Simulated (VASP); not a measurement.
Calculation: PBE GGA, VASP's PBE PAW potentials (set 64) (plane waves; VASP).

VASP ran on this input.

### INCAR
```
ALGO = Normal
EDIFF = 1E-6
ENCUT = 300
GGA = PE
ISIF = 2
ISMEAR = 1
LASPH = T
LCHARG = F
LMAXMIX = 4
LREAL = F
LWAVE = F
NELM = 100
PREC = Accurate
SIGMA = 0.1
SYSTEM = TiS2
```

**KPOINTS**
```
Automatic mesh
0
Gamma
9 9 5
0 0 0
```

### POSCAR
```
TiS2
3.47820
  0.5000000000  -0.8660255304   0.0000000000
  0.5000000000   0.8660255304   0.0000000000
  0.0000000000   0.0000000000   1.6715542522
Ti S
1 2
Direct
  0.0000000000   0.0000000000   0.0000000000
  0.3333330000   0.6666670000   0.2500000000
  0.6666670000   0.3333330000   0.7500000000
```

POTCAR, in this order: Ti_sv S (PBE.64 set). Program: vasp_std.

Q: What will the output report for the number of irreducible k-points (NKPTS), number of bands (NBANDS), largest plane-wave count, number of space-group operations, FFT grid (NGX, NGY, NGZ)?

A: 
```yaml
number of irreducible k-points (NKPTS): 50
number of bands (NBANDS): 16
largest_plane_wave_count: 747
number_of_space_group_operations: 12
FFT grid (NGX, NGY, NGZ): 20 × 20 × 36
```

The compound is TiS2 in the 1T layered structure. The cell was not relaxed at this level. The run is one of a series of settings (ENCUT = 300 against the base run), some of them coarse on purpose.
